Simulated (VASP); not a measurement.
# PbO2: structure and properties in VASP

What structure does PbO2 take at this level, and what are its properties? The steps: relaxing cell and atoms (PBE + D4), second relaxation, single point with fields (PBE + D4), band structure (PBE + D4), density of states (PBE + D4), bands along the symmetry lines (r2SCAN), vibrations at Γ (PBE + D4), volume scan with PBE + D4, fit for PBE + D4 and band structure (PBE + D4) with a changed input. The start is a computed cell from the Materials Project.

Program: VASP 6.6.1. Level of theory: PBE with D4; plane waves and PAW (Pb_d, O), in the first sound run; inputs show where later runs differ. Results are calculated unless marked as measured.

## 1. The structure

Before any relaxation, the start is as follows. Symmetry: P4_2/mnm, No. 136, tetragonal system. Conventional cell: a = 4.995 Å, b = 4.995 Å, c = 3.409 Å, α = 90.00°, β = 90.00°, γ = 90.00°. Pb has 6 O at 2.17 to 2.18 Å nearest. Nearest to O lie 3 Pb at 2.17 to 2.18 Å. Farther neighbours and most contacts between anions are not listed.

Coordinates:

```cif
data_structure
_symmetry_space_group_name_H-M 'P 1'
_symmetry_Int_Tables_number 1
_cell_length_a 4.9950
_cell_length_b 4.9950
_cell_length_c 3.4090
_cell_angle_alpha 90.000
_cell_angle_beta 90.000
_cell_angle_gamma 90.000
_cell_volume 85.05
loop_
_atom_site_label
_atom_site_type_symbol
_atom_site_fract_x
_atom_site_fract_y
_atom_site_fract_z
_atom_site_occupancy
Pb1 Pb 0.50000 0.50000 0.50000 1
Pb2 Pb 0.00000 0.00000 0.00000 1
O3 O 0.69257 0.69257 0.00000 1
O4 O 0.80743 0.19257 0.50000 1
O5 O 0.19257 0.80743 0.50000 1
O6 O 0.30743 0.30743 0.00000 1
```

## 2. Relaxing cell and atoms (PBE + D4)

Properties are meant for the cell that this level of theory prefers, so cell and atoms are relaxed first (ISIF = 3) until forces and stress are small; EDIFFG sets the threshold. PBE, the usual starting point, adds the gradient of the density. A dispersion term adds the long-range attraction that semilocal functionals lack. D4 lets the coefficients depend on atomic charges too.

INCAR

```
SYSTEM = PbO2
PREC = Accurate
ENCUT = 520
EDIFF = 1E-06
NELM = 100
ISMEAR = 0
SIGMA = 0.05
LREAL = .FALSE.
ALGO = Normal
GGA = PE
IVDW = 13
NBANDS = 32
LORBIT = 11
LWAVE = .FALSE.
LCHARG = .FALSE.
KPAR = 2
IBRION = 2
NSW = 60
ISIF = 3
EDIFFG = -0.01
```

POSCAR

```
PbO2
1.0
    4.9949598700      0.0000000000      0.0000000000
    0.0000000000      4.9949598700      0.0000000000
    0.0000000000      0.0000000000      3.4090009600
Pb O
2 4
Direct
    0.5000000000      0.5000000000      0.5000000000
    0.0000000000      0.0000000000      0.0000000000
    0.6925710400      0.6925710400      0.0000000000
    0.8074289600      0.1925710400      0.5000000000
    0.1925710400      0.8074289600      0.5000000000
    0.3074289600      0.3074289600      0.0000000000
```

KPOINTS

```
Automatic mesh
0
Gamma
4 4 6
0 0 0
```

The projector-augmented-wave data sets are Pb_d and O (PBE family, release 64).

On the command line:

```
$ mpirun -np 2 vasp_std
```

The program printed:

```text
[banner, memory and clock lines left out]
running    2 mpi-ranks, on    1 nodes
 distrk:  each k-point on    1 cores,    2 groups
 distr:  one band on    1 cores,    1 groups

 POSCAR found type information on POSCAR PbO
 POSCAR found :  2 types and       6 ions
 LDA part: xc-table for (Slater+PW92), standard interpolation
 POSCAR, INCAR and KPOINTS ok, starting setup
 FFT: planning ... GRIDC
 FFT: planning ... GRID_SOFT
 FFT: planning ... GRID
 WAVECAR not read
 entering main loop
       N       E                     dE             d eps       ncg     rms          rms(c)
DAV:   1     0.684216343814E+03    0.68422E+03   -0.26314E+04  1544   0.198E+03
DAV:   2     0.522549097887E+02   -0.63196E+03   -0.60593E+03  1720   0.539E+02
DAV:   3    -0.343633766198E+02   -0.86618E+02   -0.85213E+02  2048   0.220E+02
DAV:   4    -0.374263355292E+02   -0.30630E+01   -0.30566E+01  1776   0.461E+01
DAV:   5    -0.375595798038E+02   -0.13324E+00   -0.13320E+00  2208   0.906E+00    0.141E+01
DAV:   6    -0.317976896458E+02    0.57619E+01   -0.23685E+01  2368   0.557E+01    0.452E+00
DAV:   7    -0.318258598288E+02   -0.28170E-01   -0.17479E+00  1736   0.102E+01    0.277E+00
DAV:   8    -0.318220311488E+02    0.38287E-02   -0.46157E-01  2440   0.675E+00    0.122E+00
DAV:   9    -0.317913092481E+02    0.30722E-01   -0.11619E-01  2488   0.435E+00    0.130E-01
DAV:  10    -0.317929849106E+02   -0.16757E-02   -0.10749E-02  1816   0.585E-01    0.111E-01
DAV:  11    -0.317929667899E+02    0.18121E-04   -0.31207E-04  2312   0.165E-01    0.437E-02
DAV:  12    -0.317929544925E+02    0.12297E-04   -0.48655E-05  2344   0.553E-02    0.170E-02
DAV:  13    -0.317929492494E+02    0.52431E-05   -0.24944E-05  1960   0.588E-02    0.508E-03
DAV:  14    -0.317929500432E+02   -0.79383E-06   -0.30683E-06  1616   0.172E-02
   1 F= -.33344965E+02 E0= -.33344945E+02  d E =-.333450E+02
 curvature:   0.00 expect dE= 0.000E+00 dE for cont linesearch  0.000E+00
 trial: gam= 0.00000 g(F)=  0.622E-03 g(S)=  0.671E-01 ort = 0.000E+00 (trialstep = 0.100E+01)
 search vector abs. value=  0.677E-01
 bond charge predicted
       N       E                     dE             d eps       ncg     rms          rms(c)
DAV:   1    -0.324631290784E+02   -0.67018E+00   -0.21491E+01  1952   0.719E+01    0.492E+00
DAV:   2    -0.319464492048E+02    0.51668E+00   -0.15137E+00  1976   0.154E+01    0.157E+00
DAV:   3    -0.318588498373E+02    0.87599E-01   -0.22030E-01  2048   0.108E+01    0.391E-01
DAV:   4    -0.318549496619E+02    0.39002E-02   -0.38372E-02  2456   0.296E+00    0.115E-01
DAV:   5    -0.318550776757E+02   -0.12801E-03   -0.46887E-03  2000   0.669E-01    0.514E-02
DAV:   6    -0.318549863498E+02    0.91326E-04   -0.38251E-04  2104   0.440E-01    0.155E-02
DAV:   7    -0.318549841811E+02    0.21686E-05   -0.80267E-05  2232   0.748E-02    0.304E-03
DAV:   8    -0.318549843944E+02   -0.21322E-06   -0.16345E-06  1464   0.112E-02
   2 F= -.33349694E+02 E0= -.33349663E+02  d E =-.472921E-02
[...]
3 F= -.33362588E+02 E0= -.33362563E+02  d E =-.176238E-01
[...]
4 F= -.33362581E+02 E0= -.33362556E+02  d E =-.176165E-01
 curvature:  -0.29 expect dE=-0.424E-04 dE for cont linesearch -0.427E-05
 ZBRENT: accuracy reached
 trial: gam= 0.01701 g(F)=  0.892E-04 g(S)=  0.588E-04 ort =-0.100E-02 (trialstep = 0.909E+00)
 search vector abs. value=  0.133E-03
 bond charge predicted
       N       E                     dE             d eps       ncg     rms          rms(c)
DAV:   1    -0.318421640253E+02   -0.78694E-04   -0.20721E-02  1568   0.984E-01    0.582E-02
DAV:   2    -0.318421540721E+02    0.99532E-05   -0.52454E-04  2384   0.215E-01    0.344E-02
DAV:   3    -0.318421283113E+02    0.25761E-04   -0.23241E-05  2296   0.595E-02    0.771E-03
DAV:   4    -0.318421273900E+02    0.92124E-06   -0.42653E-06  1776   0.194E-02
   5 F= -.33362669E+02 E0= -.33362643E+02  d E =-.877919E-04
 trial-energy change:   -0.000088  1 .order   -0.000089   -0.000119   -0.000059
 step:   1.8081(harm=  1.8081)  dis= 0.00127  next Energy=   -33.362699 (dE=-0.118E-03)
 reached required accuracy - stopping structural energy minimisation
```

The job ended after 47 s (2 MPI ranks of Intel Xeon 6975P-C (Granite Rapids), shared host; peak memory 0.46 GiB; 93 s of CPU time).

Lines that name or quote the potential files are left out of all logs, and their timing lines are given in words.

From OUTCAR (step 2):

```text
ion  position               nearest neighbor table
   1  0.500  0.500  0.500-   4 2.17   5 2.17   3 2.18   6 2.18   3 2.18   6 2.18   2 3.92   2 3.92
                             2 3.92   2 3.92   2 3.92   2 3.92   2 3.92   2 3.92
   2  0.000  0.000  0.000-   3 2.17   6 2.17   5 2.18   4 2.18   4 2.18   5 2.18   1 3.92   1 3.92
                             1 3.92   1 3.92   1 3.92   1 3.92   1 3.92   1 3.92
   3  0.693  0.693  0.000-   2 2.17   1 2.18   1 2.18
   4  0.807  0.193  0.500-   1 2.17   2 2.18   2 2.18
   5  0.193  0.807  0.500-   1 2.17   2 2.18   2 2.18
   6  0.307  0.307  0.000-   2 2.17   1 2.18   1 2.18

  LATTYP: Found a simple tetragonal cell.
 ALAT       =     4.9949598700
 C/A-ratio  =     0.6824881578

 Subroutine GETGRP returns: Found 16 space group operations
 (whereof  8 operations were pure point group operations)

The static configuration has the point symmetry D_2h.
 The point group associated with its full space group is D_4h.

 Found     24 irreducible k-points:

   k-points           NKPTS =     24   k-points in BZ     NKDIM =     24   number of bands    NBANDS=     32

   dimension x,y,z NGX =    40 NGY =   40 NGZ =   28
   dimension x,y,z NGXF=    80 NGYF=   80 NGZF=   56

   ENCUT  =  520.0 eV  38.22 Ry    6.18 a.u.   9.29  9.29  6.34*2*pi/ulx,y,z

   NELECT =      52.0000    total number of electrons

 k-points in reciprocal lattice and weights: Automatic mesh
   0.00000000  0.00000000  0.00000000       0.010
   0.25000000  0.00000000  0.00000000       0.042
   0.50000000  0.00000000  0.00000000       0.021
   0.25000000  0.25000000  0.00000000       0.042
   0.50000000  0.25000000  0.00000000       0.042
   0.50000000  0.50000000  0.00000000       0.010
   0.00000000  0.00000000  0.16666667       0.021
   0.25000000  0.00000000  0.16666667       0.083
   0.50000000  0.00000000  0.16666667       0.042
[...]
0.50000000  0.25000000  0.50000000       0.042
   0.50000000  0.50000000  0.50000000       0.010

 average (electrostatic) potential at core
       1 -91.6209       2 -91.6209       3 -69.8742       4 -69.8742       5 -69.8742
       6 -69.8742

 E-fermi :   3.9938

 k-point     1 :       0.0000    0.0000    0.0000
  band No.  band energies     occupation
    ...
     22       3.2386      2.00000
     23       3.3342      2.00000
     24       3.3342      2.00000
     25       3.4160      2.00000
     26       3.4160      2.00000
     27       4.0729      0.02524
     28       7.9967      0.00000
     29       9.7525      0.00000
     30       9.7525      0.00000
     31      13.5899      0.00000
    ...

 k-point     2 :       0.2500    0.0000    0.0000
  band No.  band energies     occupation
    ...
     22       3.0716      2.00000
     23       3.3103      2.00000
     24       3.3227      2.00000
     25       3.4775      2.00000
     26       3.8595      1.99985
     27       4.4549      0.00000
     28       7.5231      0.00000
     29       9.9964      0.00000
     30      10.0580      0.00000
     31      13.4925      0.00000
    ...

 k-point     3 :       0.5000    0.0000    0.0000
  band No.  band energies     occupation
    ...
     22       2.6805      2.00000
     23       3.3029      2.00000
     24       3.3029      2.00000
     25       3.6199      2.00000
     26       3.6199      2.00000
     27       6.2122      0.00000
     28       6.2122      0.00000
     29      10.3532      0.00000
     30      10.3532      0.00000
     31      13.5864      0.00000
    ...

  DFT-D4 for vdW energy calculation

  Edisp (eV):   -1.52054

  Total      -0.05197    -0.05197     0.00239     0.00000     0.00000     0.00000
  in kB      -0.95855    -0.95855     0.04409     0.00000     0.00000     0.00000
  external pressure =       -0.62 kB  Pullay stress =        0.00 kB

  energy-cutoff  :      520.00
  volume of cell :       86.87
      direct lattice vectors                 reciprocal lattice vectors
     5.023385070  0.000000000  0.000000000     0.199068952 -0.000000000  0.000000000
     0.000000000  5.023385070  0.000000000    -0.000000000  0.199068952  0.000000000
     0.000000000  0.000000000  3.442678564     0.000000000  0.000000000  0.290471498

 POSITION                                       TOTAL-FORCE (eV/Angst)
 -----------------------------------------------------------------------------------
      2.51169      2.51169      1.72134         0.000000     -0.000000      0.000000
      0.00000      0.00000      0.00000        -0.000000     -0.000000      0.000000
      3.47948      3.47948      0.00000        -0.006330     -0.006330      0.000000
      4.05560      0.96779      1.72134         0.006330     -0.006330      0.000000
      0.96779      4.05560      1.72134        -0.006330      0.006330     -0.000000
      1.54390      1.54390      0.00000         0.006330      0.006330     -0.000000
 -----------------------------------------------------------------------------------
    total drift:                                0.000000     -0.000000     -0.000000

  FREE ENERGIE OF THE ION-ELECTRON SYSTEM (eV)
  ---------------------------------------------------
  free  energy   TOTEN  =       -33.3626687767 eV

  energy  without entropy=      -33.3626182202  energy(sigma->0) =      -33.36264350

 reached required accuracy - stopping structural energy minimisation

 total charge
# of ion       s       p       d       tot
------------------------------------------
    1        1.045   0.753  10.019  11.817
    2        1.045   0.753  10.019  11.817
    3        1.580   3.378   0.000   4.958
    4        1.580   3.378   0.000   4.958
    5        1.580   3.378   0.000   4.958
    6        1.580   3.378   0.000   4.958
--------------------------------------------------
tot          8.410  15.018  20.039  43.467

[... 3 further parts left out ...]
```

CONTCAR:

```
PbO2
   1.00000000000000
     5.0233850700934628    0.0000000000000000    0.0000000000000000
     0.0000000000000000    5.0233850700934628    0.0000000000000000
     0.0000000000000000    0.0000000000000000    3.4426785639680633
  Pb              O
     2     4
Direct
     0.5000000000000000    0.5000000000000000    0.5000000000000000
     0.0000000000000000    0.0000000000000000    0.0000000000000000
     0.6926567864237884    0.6926567864237884    0.0000000000000000
     0.8073432135762116    0.1926567864237882    0.5000000000000000
     0.1926567864237882    0.8073432135762116    0.5000000000000000
     0.3073432135762117    0.3073432135762117    0.0000000000000000
```

This mesh shows a gap, while another run on the same cell is judged to have none; mesh, path or smearing differ between them. The run keeps the 16 symmetry operations of its start, so it cannot find a distortion of lower symmetry.

Relaxation path:

```csv
step,energy less that of the first step (eV),largest force (eV/Å),pressure (GPa),volume (Å³)
1,0.0000,0.0568,3.06,85.05
2,-0.0047,0.0775,-2.42,88.43
3,-0.0176,0.0202,0.00,86.84
4,-0.0176,0.0215,-0.05,86.88
5,-0.0177,0.0090,-0.06,86.87
```

```
conventional cell, symmetrised  before  after  change
                         a (Å)   4.995  5.023  +0.6 %
                         b (Å)   4.995  5.023  +0.6 %
                         c (Å)   3.409  3.443  +1.0 %
              volume (Å³/atom)   14.18  14.48  +2.1 %
```

The relaxed structure:

```xyz
6
Lattice="5.0234 0.0000 0.0000 0.0000 5.0234 0.0000 0.0000 0.0000 3.4427" Properties=species:S:1:pos:R:3 pbc="T T T"
Pb    2.5117    2.5117    1.7213
Pb    0.0000    0.0000    0.0000
O     3.4795    3.4795    0.0000
O     4.0556    0.9678    1.7213
O     0.9678    4.0556    1.7213
O     1.5439    1.5439    0.0000
```

Numbers from this step:

- electrons: 52
- bands: 32
- irreducible k-points: 24
- symmetry operations: 16
- free energy (TOTEN): -33.36 eV
- Fermi energy: 3.994 eV
- pressure: -0.06243 GPa
- SCF cycles over all ionic steps: 39

It ends with a largest force of 0.009 eV/Å and a pressure of -0.06 GPa.

## 3. Second relaxation

A relaxation keeps the plane waves of the cell it began with, so it is repeated from the new cell, on a basis made for it.

INCAR is that of step 2.

POSCAR

```
PbO2
1.0
    5.0233850701      0.0000000000      0.0000000000
    0.0000000000      5.0233850701      0.0000000000
    0.0000000000      0.0000000000      3.4426785640
Pb O
2 4
Direct
    0.5000000000      0.5000000000      0.5000000000
    0.0000000000      0.0000000000      0.0000000000
    0.6926567864      0.6926567864      0.0000000000
    0.8073432136      0.1926567864      0.5000000000
    0.1926567864      0.8073432136      0.5000000000
    0.3073432136      0.3073432136      0.0000000000
```

KPOINTS is that of step 2.

On the command line:

```
$ mpirun -np 2 vasp_std
```

The program printed:

```text
[... set-up lines as in an earlier step ...]
 entering main loop
       N       E                     dE             d eps       ncg     rms          rms(c)
DAV:   1     0.671523635489E+03    0.67152E+03   -0.26348E+04  1536   0.197E+03
DAV:   2     0.502477942852E+02   -0.62128E+03   -0.59729E+03  1712   0.532E+02
DAV:   3    -0.339986622285E+02   -0.84246E+02   -0.82344E+02  1976   0.215E+02
DAV:   4    -0.373948940103E+02   -0.33962E+01   -0.33853E+01  1864   0.475E+01
DAV:   5    -0.375453036207E+02   -0.15041E+00   -0.15038E+00  2088   0.932E+00    0.140E+01
DAV:   6    -0.318606052693E+02    0.56847E+01   -0.23667E+01  2376   0.546E+01    0.460E+00
DAV:   7    -0.318785545834E+02   -0.17949E-01   -0.17811E+00  1840   0.104E+01    0.277E+00
DAV:   8    -0.318741478995E+02    0.44067E-02   -0.47581E-01  2408   0.651E+00    0.124E+00
DAV:   9    -0.318430561851E+02    0.31092E-01   -0.11816E-01  2488   0.424E+00    0.135E-01
DAV:  10    -0.318448413131E+02   -0.17851E-02   -0.11246E-02  1768   0.611E-01    0.109E-01
DAV:  11    -0.318448218302E+02    0.19483E-04   -0.30783E-04  2384   0.193E-01    0.459E-02
DAV:  12    -0.318448042980E+02    0.17532E-04   -0.64541E-05  2080   0.531E-02    0.135E-02
DAV:  13    -0.318448031413E+02    0.11567E-05   -0.73306E-06  1960   0.265E-02    0.255E-03
DAV:  14    -0.318448028429E+02    0.29840E-06   -0.90578E-07  1168   0.163E-02
   1 F= -.33365344E+02 E0= -.33365319E+02  d E =-.333653E+02
 curvature:   0.00 expect dE= 0.000E+00 dE for cont linesearch  0.000E+00
 trial: gam= 0.00000 g(F)=  0.166E-04 g(S)=  0.382E-04 ort = 0.000E+00 (trialstep = 0.100E+01)
 search vector abs. value=  0.548E-04
 reached required accuracy - stopping structural energy minimisation
```

Wall time 17 s (2 MPI ranks); peak memory 0.43 GiB; 32 s of CPU time.

Parts of OUTCAR (step 3):

```text
  LATTYP: Found a simple tetragonal cell.
 ALAT       =     5.0233850701
 C/A-ratio  =     0.6853304129

 Found     24 irreducible k-points:

   ENCUT  =  520.0 eV  38.22 Ry    6.18 a.u.   9.34  9.34  6.40*2*pi/ulx,y,z

   NELECT =      52.0000    total number of electrons

 E-fermi :   3.9936

 k-point     1 :       0.0000    0.0000    0.0000
  band No.  band energies     occupation
    ...
     22       3.2384      2.00000
     23       3.3340      2.00000
     24       3.3340      2.00000
     25       3.4157      2.00000
     26       3.4157      2.00000
     27       4.0727      0.02525
     28       7.9964      0.00000
     29       9.7523      0.00000
     30       9.7523      0.00000
     31      13.5895      0.00000
    ...

 k-point     2 :       0.2500    0.0000    0.0000
  band No.  band energies     occupation
    ...
     22       3.0714      2.00000
     23       3.3100      2.00000
     24       3.3224      2.00000
     25       3.4773      2.00000
     26       3.8593      1.99985
     27       4.4547      0.00000
     28       7.5228      0.00000
     29       9.9962      0.00000
     30      10.0578      0.00000
     31      13.4921      0.00000
    ...

  DFT-D4 for vdW energy calculation

  Edisp (eV):   -1.52054

  Total      -0.04866    -0.04866     0.00347     0.00000     0.00000     0.00000
  in kB      -0.89743    -0.89743     0.06408     0.00000     0.00000     0.00000
  external pressure =       -0.58 kB  Pullay stress =        0.00 kB

  energy-cutoff  :      520.00
  volume of cell :       86.87
      direct lattice vectors                 reciprocal lattice vectors
     5.023385070  0.000000000  0.000000000     0.199068952  0.000000000  0.000000000
     0.000000000  5.023385070  0.000000000     0.000000000  0.199068952  0.000000000
     0.000000000  0.000000000  3.442678564     0.000000000  0.000000000  0.290471498

 POSITION                                       TOTAL-FORCE (eV/Angst)
 -----------------------------------------------------------------------------------
      2.51169      2.51169      1.72134        -0.000000      0.000000      0.000000
      0.00000      0.00000      0.00000        -0.000000      0.000000      0.000000
      3.47948      3.47948      0.00000        -0.006566     -0.006566      0.000000
      4.05560      0.96779      1.72134         0.006566     -0.006566      0.000000
      0.96779      4.05560      1.72134        -0.006566      0.006566      0.000000
      1.54390      1.54390      0.00000         0.006566      0.006566     -0.000000
 -----------------------------------------------------------------------------------
    total drift:                                0.000000     -0.000000      0.000000

  FREE ENERGIE OF THE ION-ELECTRON SYSTEM (eV)
  ---------------------------------------------------
  free  energy   TOTEN  =       -33.3653442296 eV

  energy  without entropy=      -33.3652936560  energy(sigma->0) =      -33.36531894

 total charge
# of ion       s       p       d       tot
------------------------------------------
    1        1.045   0.753  10.019  11.817
    2        1.045   0.753  10.019  11.817
    3        1.580   3.378   0.000   4.958
    4        1.580   3.378   0.000   4.958
    5        1.580   3.378   0.000   4.958
    6        1.580   3.378   0.000   4.958
--------------------------------------------------
tot          8.408  15.018  20.039  43.465

[... 6 parts as in an earlier step ...]

[... 6 further parts left out ...]
```

Little changed from the start: no atom moved by 0.005 Å and no cell edge by 0.1 %.

This step gave:

```
free energy (TOTEN)             : -33.37 eV
pressure                        : -0.05769 GPa
SCF cycles over all ionic steps : 14
```

It ends with a largest force of 0.009 eV/Å and a pressure of -0.06 GPa. The volume moved by under 0.01 %: the run met its threshold at the first step.

(Continued in part 2 of 6.)

[Lines on the potential files, build, host, timing and source positions are cut from VASP's logs without a mark.]

[Logs are printed without paths, hosts, clocks, repeated set-up lines and the standing remarks that a program may print on its own settings, such as how far it seeks lower states.]

[Hosts, paths, dates, database ids (printed as entryN), source tags and the programs' standing remarks are cut or masked in the printed files.]

[A measured line is paired with the nearest computed mode of its activity, which favours agreement.]

[In band tables of VASP the shares of atoms and orbitals are scaled to a sum of 1 inside the atoms' spheres.]
